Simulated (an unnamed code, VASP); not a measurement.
**Ag (Ag wire along [110], 4 atoms a period): VASP beside the unnamed code**

Wanted: the spread between two codes on one cell, functional and k mesh. Of the first pair: The structure shown is the start of the unnamed-code relaxation below; VASP solves that cell, so the two are compared at the walk's first step.

Method: plane waves, with VASP 6.6.1 beside it; PBE, in the unnamed code.

### 1. The structure

The cell holds 4 atoms: 4 Ag. Cell: a = 10.950 Å, b = 9.734 Å, c = 2.934 Å, α = 90.0°, β = 90.0°, γ = 90.0°. Vacuum lies along a and b. The structure's axis is c.

### 2. The unnamed code: relaxation, PBE

The unnamed code runs on its PAW soft_1 files.

The two programs are compared at the cell with which this relaxation starts, whose forces are those of its first step.

input.yaml

```yaml
crystal:
  lattice:
    - [10.95, 0.0, 0.0]
    - [0.0, 9.734, 0.0]
    - [0.0, 0.0, 2.9344931419]
  atoms:
    - { symbol: Ag, position: [0.310502283, 0.500025331, 0.0] }
    - { symbol: Ag, position: [0.689497717, 0.500025331, 0.0] }
    - { symbol: Ag, position: [0.5, 0.349291144, 0.5] }
    - { symbol: Ag, position: [0.5, 0.650759517, 0.5] }
kpoints:
  mp_grid: { grid: [1, 1, 28] }
scf:
  occupations: { method: fermi_dirac, width: 0.05 }
hamiltonian:
  xc: pbe
  pseudopotentials: { kind: paw, paw: { folder: soft_1 } }
relax:
  cell: { fix: [a, b, alpha, beta, gamma] }
  max_steps: 45
  f_tol: 0.03
```

On the command line:

```console
dft run input.yaml --threads 4 --pin off --max-ram 16384MiB --backend cpu --events-out ev --progress --plain --runs-dir out
```

Numbers of over 12 decimals in the logs are rounded to 6 here.

The program printed:

```text
Engine: dft, aarch64-unknown-linux-gnu
Pseudopotentials: kind: paw
Pseudopotential: Ag, paw, valence charge 19, recommended cutoff 420 eV (normal), soft_1/Ag.paw
Functional definition: PBE
  parameter kappa = 0.804
  parameter beta = 0.066725
  exchange = pbe_x(kappa = kappa, mu = beta*pi^2/3)
  correlation = pbe_c(beta = beta)
Crystal: 4 atoms, lattice volume = 312.780 Å³
Basis set: ecut = 420 eV, 6097 PW (Γ), exchange–correlation on 150×144×40 points (8 copies of the dense FFT grid, shifted against one another)
Bands: 46, of which v1, the nominal top of the filled ones, is band 38 counted from 1 (37 counted from 0)
Symmetry: 8 space group operations
Space group: Pmmm (ITA 47), of the structure as read, at distance tolerance 6.8e-5 Å
k-points: 15 of 28
Non-local potential: Ag, projectors of the file, l = 0: 3, l = 1: 2, l = 2: 2, l = 3: 1
PAW form: soft (Blöchl's): semilocal exchange-correlation on the pseudo side does not see the compensation charge
PAW one-centre angular grid: Ag, 590 points (default); XC on 64 Gauss nodes
Initial density: superposition of atomic densities (neutral atoms: chi_scale 0, normalization atom)
Initial wavefunctions: pseudopotential atomic-orbital guess
Functional: x = pbe(κ = 0.804, μ = 0.219515), c = pbe(β = 0.066725)
iter 1 solved again at ethr=2.56e-3 eV; its pass at ethr=3.10e-3 eV (dr2=1.95e0 eV) is discarded
SCF iter   1: F=—  HF=-30360.070619 eV  |F-HF|=—  |Δ(HF+E_count)|=         —  Δρ=2.00e-2  dr2=2.03e0  ethr=2.56e-3  ⟨swp⟩=1.2  Hψ=3580  notcnv=0
preconditioner: auto → LDOS  [insulator: Δε(μ)=0.183 eV  Ē_g=7.111 eV  σ=0.050 eV  W_gap=0.67  n_scr=42 (ndim 8)  ℏωp=13.9 eV  f_vac=0.651  D(μ)=1.45/eV (n_scr^D=8)  ε∞_Penn≈4.8  β→1.0]
SCF iter   2: F=—  HF=-30360.417573 eV  |F-HF|=—  |Δ(HF+E_count)|=   3.47e-1  Δρ=2.93e-2  dr2=2.94e0  ethr=2.56e-3  ⟨swp⟩=3.5  Hψ=1498  notcnv=0  defer=1
SCF iter   3: F=—  HF=-30359.571825 eV  |F-HF|=—  |Δ(HF+E_count)|=   8.46e-1  Δρ=4.99e-3  dr2=7.49e-2  ethr=2.56e-3  ⟨swp⟩=2.3  Hψ=1237  notcnv=0  defer=28
SCF iter   4: F=—  HF=-30359.560503 eV  |F-HF|=—  |Δ(HF+E_count)|=   1.13e-2  Δρ=8.07e-4  dr2=4.24e-3  ethr=9.85e-5  ⟨swp⟩=2.1  Hψ=1086  notcnv=0  defer=28
SCF iter   5: F=—  HF=-30359.559709 eV  |F-HF|=—  |Δ(HF+E_count)|=   7.94e-4  Δρ=3.30e-4  dr2=3.72e-4  ethr=5.58e-6  ⟨swp⟩=2.0  Hψ=995  notcnv=0  defer=28
SCF iter   6: F=—  HF=-30359.559746 eV  |F-HF|=—  |Δ(HF+E_count)|=   3.67e-5  Δρ=7.43e-5  dr2=1.54e-5  ethr=4.90e-7  ⟨swp⟩=2.0  Hψ=990  notcnv=0  defer=28
SCF iter   7: F=—  HF=-30359.559661 eV  |F-HF|=—  |Δ(HF+E_count)|=   8.47e-5  Δρ=4.13e-5  dr2=4.56e-6  ethr=2.03e-8  ⟨swp⟩=2.7  Hψ=1315  notcnv=0  defer=28
SCF iter   8: F=—  HF=-30359.559661 eV  |F-HF|=—  |Δ(HF+E_count)|=   3.60e-7  Δρ=6.66e-6  dr2=1.76e-7  ethr=5.99e-9  ⟨swp⟩=2.0  Hψ=992  notcnv=0  defer=28
SCF iter   9: F=-30359.559661 eV  HF=-30359.559661 eV  |F-HF|=1.42e-8  |Δ(HF+E_count)|=   6.39e-8  Δρ=2.34e-6  dr2=1.04e-8  ethr=1.32e-10  ⟨swp⟩=4.8  Hψ=2293  notcnv=0
SCF 1 converged in 9 iterations: F = -30359.559661 eV  dr2 = 1.04e-8
  greatest PAW one-centre occupation: 1.001 electrons in one spin orbital (limit 2), on the Ag atom at site 3 (counted from 0), in its partial waves of l = 0
relax step   1: F+E_penalty+E_count = -30359.55966088 eV  Δ(F+E_penalty+E_count) = +0.000e0 eV  max|allowed force component| = 5.018e-1 eV/Å  Δτ_max = 0.0000 Å  P = -1.064 GPa  Ω = 312.780 Å³  fix = [a, b, alpha, beta, gamma]  reactions: a -0.942, b -0.266 GPa  (9 SCF iters, dr2 threshold 1.00e-7 eV, accepted)
[...]
relax step   2: F+E_penalty+E_count = -30359.69247338 eV  Δ(F+E_penalty+E_count) = -1.328e-1 eV  max|allowed force component| = 2.800e-1 eV/Å  Δτ_max = 0.1531 Å  P = +0.331 GPa  Ω = 301.994 Å³  energy of the carried Pulay correction = +1.226e-3 eV  fix = [a, b, alpha, beta, gamma]  reactions: a +0.495, b +0.594 GPa  (7 SCF iters, dr2 threshold 4.00e-7 eV, accepted)
[...]
relax step   3: F+E_penalty+E_count = -30359.71304969 eV  Δ(F+E_penalty+E_count) = -2.058e-2 eV  max|allowed force component| = 1.961e-2 eV/Å  Δτ_max = 0.0617 Å  P = +0.056 GPa  Ω = 299.847 Å³  energy of the carried Pulay correction = +1.478e-3 eV  fix = [a, b, alpha, beta, gamma]  reactions: a +0.070, b +0.202 GPa  (6 SCF iters, dr2 threshold 4.00e-7 eV, accepted)
[...]
relax step   4: F+E_penalty+E_count = -30359.71404859 eV  Δ(F+E_penalty+E_count) = -9.989e-4 eV  max|allowed force component| = 8.904e-3 eV/Å  Δτ_max = 0.0191 Å  P = +0.107 GPa  Ω = 298.874 Å³  energy of the carried Pulay correction = +1.594e-3 eV  fix = [a, b, alpha, beta, gamma]  reactions: a +0.094, b +0.188 GPa  (7 SCF iters, dr2 threshold 2.81e-8 eV, accepted)
[...]
relax step   5: F+E_penalty+E_count = -30359.71222542 eV  Δ(F+E_penalty+E_count) = +1.823e-3 eV  max|allowed force component| = 9.352e-3 eV/Å  Δτ_max = 0.0000 Å  P = +0.110 GPa  Ω = 298.874 Å³  fix = [a, b, alpha, beta, gamma]  reactions: a +0.097, b +0.191 GPa  stress off target by 4.14e-2 GPa on what of the cell is left free  SCF on the basis re-selected at this cell (its energy is not comparable with the rows above)  (7 SCF iters)
basis re-selected at this cell: Δ(F+E_penalty+E_count) = +1.823e-3 eV, ΔP = +0.003 GPa vs the last step (what re-selecting the basis moved, of the pressure what is left beyond the Pulay correction that the steps carried, after the strain that the cell walked since its last selection, with what the two solves' SCF thresholds leave and, on support functions, any second-order correction that the steps lacked; it is no m [...]
SCF converged after 7 iterations
Free energy (F): -30359.712225 eV
Harris-Foulkes:  -30359.712225 eV  (|F-HF|=7.28e-12)
Internal energy: -30359.705553 eV  (E = F + TS)
E sigma→0 (E₀):  -30359.708889 eV
Entropy (-TS):   -0.006673 eV (-1.668 meV/atom)
Fermi energy:    0.659194 eV
--- Per-component energies (eV) ---
  E_band       = -2165.083455
  E_kinetic    = 1873.587013
  E_local      = -34469.202786  (includes V_loc(G=0)·N_el)
  E_nonlocal   = 129.751307
  E_hartree    = 16555.749501
  E_xc         = -631.775728
  E_vxc        = -798.766653  (∫ρ·V_xc dr)
  E_paw        = -15827.820593  (= ΣΔE_a)
  E_vpaw       = -2011.952779  (= ΣTr[D̂ρ^β])
  E_aug_tail   = 0.001472  (compensation charges beyond the density's cutoff)
  E_ewald      = 2010.004262
  E_smearing   = -0.006673  (= −TS)
  E_closure    = -0.000000  (closes the sum)
  Σ components = -30359.712225   (vs F -30359.712225, Δ=0.00e0)
--- Forces (eV/Å), atoms counted from 1 ---
  atom   1  Ag    -0.00190178    -0.00000000     0.00000000
  atom   2  Ag     0.00190178     0.00000000    -0.00000000
  atom   3  Ag     0.00000000    -0.00935152     0.00000000
  atom   4  Ag     0.00000000     0.00935152    -0.00000000
  max |Σ_I F_I| component: 1.73e-18 eV/Å
--- Stress (GPa, compression-positive) ---
        0.096659      -0.000000      -0.000000
       -0.000000       0.190601       0.000000
       -0.000000       0.000000       0.041373
  P = ⅓ Tr σ = 0.1095 GPa (1.095 kbar)
--- Relaxed structure (4 steps of the walk, 4 accepted, 1 SCFs on fresh bases) ---
  F+E_penalty+E_count = -30359.71222542 eV   max|allowed force component| = 9.352e-3 eV/Å   (the final SCF, on the basis selected at the relaxed cell)
  cell:  # Å, volume = 298.8742 Å³
    - [10.95, 0.0, 0.0]
    - [0.0, 9.734, 0.0]
    - [0.0, 0.0, 2.804032]
  atoms:
    - { symbol: Ag, position: [0.325300, 0.500025, 0.0] }
    - { symbol: Ag, position: [0.674700, 0.500025, 0.0] }
    - { symbol: Ag, position: [0.5, 0.340543, 0.500000] }
    - { symbol: Ag, position: [0.5, 0.659508, 0.500000] }
```

Run time: 26 s. Hardware: 4 threads of Arm Neoverse N1, shared host; peak memory 0.7 GiB.

The column dr2 measures how far the density is from self-consistency, as an energy; F and HF (Harris–Foulkes) agree once it is small.

### 3. VASP: single point, PBE, start cell, pair 1

The same cell, functional, mesh and smearing now go to VASP, with its own data sets.

Lines of VASP's logs that name or quote its potential files are left out.

INCAR

```
SYSTEM = Ag
PREC = Accurate
ENCUT = 400
EDIFF = 1E-06
NELM = 120
ISMEAR = -1
SIGMA = 0.05
LREAL = .FALSE.
ALGO = Normal
GGA = PE
NBANDS = 28
LASPH = .TRUE.
LORBIT = 11
LWAVE = .FALSE.
LCHARG = .FALSE.
ISIF = 2
GGA_COMPAT = .FALSE.
```

POSCAR

```
Ag
1.0
   10.9500000000      0.0000000000      0.0000000000
    0.0000000000      9.7340000000      0.0000000000
    0.0000000000      0.0000000000      2.9344930000
Ag
4
Direct
    0.3105022831      0.5000253750      0.0000000000
    0.6894977169      0.5000253750      0.0000000000
    0.5000000000      0.3492911444      0.5000001704
    0.5000000000      0.6507595028      0.5000001704
```

KPOINTS

```
Automatic mesh
0
Gamma
1 1 28
0 0 0
```

Potentials, in the order of the species: Ag (PBE family, release 64).

On the command line:

```console
mpirun -np 1 vasp_std
```

The program printed:

```text
[banner, memory and clock lines left out]
running    1 mpi-ranks, on    1 nodes
 distrk:  each k-point on    1 cores,    1 groups
 distr:  one band on    1 cores,    1 groups

 POSCAR found type information on POSCAR Ag
 POSCAR found :  1 types and       4 ions
 LDA part: xc-table for (Slater+PW92), standard interpolation
 POSCAR, INCAR and KPOINTS ok, starting setup
 FFT: planning ... GRIDC
 FFT: planning ... GRID_SOFT
 FFT: planning ... GRID
 WAVECAR not read
 entering main loop
       N       E                     dE             d eps       ncg     rms          rms(c)
DAV:   1     0.238128868573E+03    0.23813E+03   -0.15231E+04   840   0.101E+03
DAV:   2     0.436297766468E+01   -0.23377E+03   -0.22071E+03  1112   0.218E+02
DAV:   3    -0.836397963525E+01   -0.12727E+02   -0.12533E+02   924   0.523E+01
DAV:   4    -0.851802325617E+01   -0.15404E+00   -0.15388E+00   944   0.644E+00
DAV:   5    -0.852093218777E+01   -0.29089E-02   -0.29088E-02  1012   0.873E-01    0.539E+00
DAV:   6    -0.802955000152E+01    0.49138E+00   -0.17049E+00   856   0.905E+00    0.360E+00
DAV:   7    -0.800015407485E+01    0.29396E-01   -0.85611E-02   860   0.143E+00    0.194E+00
DAV:   8    -0.799267715157E+01    0.74769E-02   -0.10601E-02   852   0.542E-01    0.160E-01
DAV:   9    -0.799216670618E+01    0.51045E-03   -0.78475E-04   908   0.245E-01    0.734E-02
DAV:  10    -0.799188384423E+01    0.28286E-03   -0.38928E-04   844   0.123E-01    0.465E-02
DAV:  11    -0.799172045518E+01    0.16339E-03   -0.75120E-04   840   0.106E-01    0.257E-02
DAV:  12    -0.799191762092E+01   -0.19717E-03   -0.63427E-05   856   0.466E-02    0.140E-02
DAV:  13    -0.799205131953E+01   -0.13370E-03   -0.21983E-05   840   0.257E-02    0.582E-03
DAV:  14    -0.799217302384E+01   -0.12170E-03   -0.71945E-06   728   0.873E-03    0.377E-03
DAV:  15    -0.799224790279E+01   -0.74879E-04   -0.63110E-06   696   0.807E-03    0.161E-03
DAV:  16    -0.799225806450E+01   -0.10162E-04   -0.12607E-06   600   0.371E-03    0.596E-04
DAV:  17    -0.799225858074E+01   -0.51625E-06   -0.89999E-08   584   0.131E-03
   1 F= -.79922586E+01 E0= -.79875854E+01  d E =-.934636E-02
```

(Continued in part 2 of 2.)

[Lines on the potential files, build, host, timing and source positions are cut from VASP's logs without a mark.]

[Logs are printed without paths, hosts, clocks, repeated set-up lines and the standing remarks that a program may print on its own settings, such as how far it seeks lower states.]

[Hosts, paths, dates, database ids (printed as entryN), source tags and the programs' standing remarks are cut or masked in the printed files.]

[VASP runs that did not converge can be left out without a line of their own.]
